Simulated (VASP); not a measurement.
```
CELL_PARAMETERS angstrom
      4.01455     0.00000     0.00000
      0.00000     4.01455     0.00000
      0.00000     0.00000     4.01455
ATOMIC_POSITIONS crystal
  Ca 0.00000 0.00000 0.00000
  B  0.79937 0.50000 0.50000
  B  0.50000 0.20063 0.50000
  B  0.50000 0.79937 0.50000
  B  0.20063 0.50000 0.50000
  B  0.50000 0.50000 0.79937
  B  0.50000 0.50000 0.20063
```

The numbers are results of LDA (Ceperley-Alder, Perdew-Zunger), VASP's LDA PAW potentials (set 64) (plane waves; VASP 6.6.1), not measurements. Settings: 620 eV cut-off, 6×6×6 Γ-centred mesh, Gaussian smearing of 0.050 eV, potentials Ca_sv B.

The starting cell is already compressed, at a pressure of about 10 GPa. Energy and stress use the plane-wave basis of the starting cell.

**Question.** The ions, cell shape and volume at an external pressure of 20.0 GPa are relaxed. Predict the relaxed structure.

**Answer.** 
```
CELL_PARAMETERS angstrom
      3.95177     0.00000     0.00000
      0.00000     3.95177     0.00000
      0.00000     0.00000     3.95177
ATOMIC_POSITIONS crystal
  Ca 0.00000 0.00000 0.00000
  B  0.80017 0.50000 0.50000
  B  0.50000 0.19983 0.50000
  B  0.50000 0.80017 0.50000
  B  0.19983 0.50000 0.50000
  B  0.50000 0.50000 0.80017
  B  0.50000 0.50000 0.19983
```
Space group Pm-3m (221), at a tolerance of 0.03 Å.

**Question.** How do energy and volume change from the first to the last step?

**Answer.** The energy (σ→0) changes by +39.5 meV/atom and the volume by -4.6 %, in 5 ionic steps.

The compound is CaB6 in the cab6 structure. This run relaxes it under an external pressure of 20 GPa. Symmetry was kept, so distortions that lower it aren't found.
